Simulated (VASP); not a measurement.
```
CELL_PARAMETERS angstrom
      1.49000    -2.58076     0.00000
      1.49000     2.58076     0.00000
      0.00000     0.00000     5.62000
ATOMIC_POSITIONS crystal
  Cd 0.33333 0.66667 0.25000
  Cd 0.66667 0.33333 0.75000
```

The base run (VASP): PBE GGA, plane waves, VASP's PBE PAW potentials (set 64). Run with 400 eV cut-off, 13×13×6 Γ-centred mesh, first-order Methfessel-Paxton smearing of 0.10 eV, potentials Cd.

The base run took about 10 core-seconds. The timings are rough (shared machines, no repeats); factors under 2 mean little.

Pressures at a finite cut-off, here 400 eV, hold a Pulay part. The rows at 520 and 800 eV with the same potential show its size.

```tsv
setting	cost over the base run	electronic steps	bands	pressure (GPa)
base run	reference	11	16	2.10
ENCUT = 520	within a factor of 2	11	16	3.02
ENCUT = 800	about 3 times	11	16	3.02
ENCUT = 800, POTCAR Cd_sv_GW (PBE.64 set)	[?]	[?]	[?]	[?]
```

Question: Complete the blanks.

Answer: 
- ENCUT = 800, POTCAR Cd_sv_GW (PBE.64 set), cost over the base run: about 6 times
- ENCUT = 800, POTCAR Cd_sv_GW (PBE.64 set), electronic steps: 12
- ENCUT = 800, POTCAR Cd_sv_GW (PBE.64 set), bands: 24
- ENCUT = 800, POTCAR Cd_sv_GW (PBE.64 set), pressure (GPa): 2.45

Left out are runs that failed, have no time on record or changed the cell.

The compound is Cd in the hcp structure. The cell was not relaxed at this level.
